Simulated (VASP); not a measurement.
TaIn:

```
Ta In
1.0
     2.43063    1.40333    2.46800
    -2.43063    1.40333    2.46800
     0.00000   -2.80665    2.46800
Ta In
1 1
Direct
  0.50000 0.50000 0.50000
  0.00000 0.00000 0.00000
```

The cell was built by a generator and needn't be a form met in nature.

```yaml
Program: VASP 6.6.1
Task: relaxation of cell and atoms
Functional: PBE
Potentials_or_basis: VASP PAW PBE potentials, release 64 (Ta_pv, In_d)
Cutoff: 520 eV
k_mesh: 6 × 6 × 6
Occupations: gaussian, width 0.15 eV
Spin: no spin polarisation
```

At the start: pressure -15.9 GPa; volume 25.25 Å³/atom.

Where does the relaxation end?

Over 11 steps the energy falls by 401.4 meV/atom and the volume is 19.74 Å³/atom (-21.8 %); space group Pm-3m (No. 221, to 0.05 Å).

The path:
```
step  energy change (eV)  largest force (eV/Å)  pressure (GPa)  volume (Å³)
   1              0.0000                0.0000          -15.91        50.51
   2             -0.0244                0.0000           33.26        34.30
   3             -0.5940                0.0000           -1.12        41.13
   4             -0.5943                0.0000            1.04        40.76
   5             -0.5944                0.0000            0.27        40.94
   6             -0.6712                0.0000            0.09        40.37
   7             -0.7976                0.0000            1.89        38.85
   8             -0.7971                0.0000            3.00        38.67
   9             -0.7979                0.0000            2.61        38.77
  10             -0.7762                0.0000           -5.31        41.03
  11             -0.8028                0.0000            0.02        39.49
```

Final structure:
```xyz
2
Lattice="2.4055 1.3888 1.9699 -2.4055 1.3888 1.9699 0.0000 -2.7776 1.9699" Properties=species:S:1:pos:R:3 pbc="T T T"
Ta    0.0000    0.0000    2.9548
In    0.0000    0.0000    0.0000
```

Caveat: the volume moved by over 15 % at a fixed basis, so the end points are rough.

Run time: the PBE cell relaxation behind this (2 atoms in its input) took 42 s of wall time on one MPI rank of Intel Xeon 6975P-C (Granite Rapids). Launch command: `mpirun -np 1 vasp_std > vasp.out`. The host was shared, so the time is rough.
